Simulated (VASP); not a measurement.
The system is KSi2.

```xyz
3
Lattice="3.5830 0.0000 0.0000 0.0000 3.5830 0.0000 0.0000 0.0000 4.3918" Properties=species:S:1:pos:R:3 pbc="T T T"
K     1.7915    1.7915    2.1959
Si    0.0000    1.7915    0.0000
Si    1.7915    0.0000    0.0000
```

The cell was built by a generator and needn't be a form met in nature.

* Program: VASP 6.6.1
* Task: relaxation of cell and atoms
* Functional: PBE
* Potentials or basis: VASP PAW PBE potentials, release 64 (K_sv, Si)
* Cutoff: 600 eV
* k mesh: 6 × 6 × 4
* Occupations: gaussian, width 0.1 eV
* Spin: no spin polarisation

At the start: pressure 19.7 GPa; volume 18.79 Å³/atom.

Problem. How do energy, volume and symmetry change on relaxing?

Solution. Over 10 steps the energy falls by 738.9 meV/atom and the volume is 24.98 Å³/atom (+32.9 %); space group P4/mmm (No. 123, to 0.05 Å).

The path:
| step | energy change (eV) | largest force (eV/Å) | pressure (GPa) | volume (Å³) |
| --- | --- | --- | --- | --- |
| 1 | 0.0000 | 0.0000 | 19.72 | 56.38 |
| 2 | -1.9703 | 0.0000 | -1.60 | 76.53 |
| 3 | -2.0050 | 0.0000 | -2.86 | 79.62 |
| 4 | -1.9680 | 0.0000 | -4.67 | 85.95 |
| 5 | -2.0071 | 0.0000 | -3.57 | 81.72 |
| 6 | -2.2132 | 0.0000 | -0.73 | 76.55 |
| 7 | -2.2139 | 0.0000 | -0.55 | 76.28 |
| 8 | -2.2139 | 0.0000 | -0.49 | 76.17 |
| 9 | -2.2166 | 0.0000 | -0.14 | 75.29 |
| 10 | -2.2168 | 0.0000 | 0.00 | 74.93 |

Final structure:
```
K Si
1.0
     3.54915    0.00000    0.00000
     0.00000    3.54915    0.00000
     0.00000    0.00000    5.94882
K Si
1 2
Direct
  0.50000 0.50000 0.50000
  0.00000 0.50000 0.00000
  0.50000 0.00000 0.00000
```

Caveat: the volume moved by over 15 % at a fixed basis, so the end points are rough.

Time and hardware: the PBE cell relaxation behind this (3 atoms in its input) took 1.8 min of wall time on one MPI rank of AMD EPYC 9R45 (Zen 5). Launch command: `mpirun -np 1 vasp_std > vasp.out`. The host was shared with other jobs, which can slow a run.
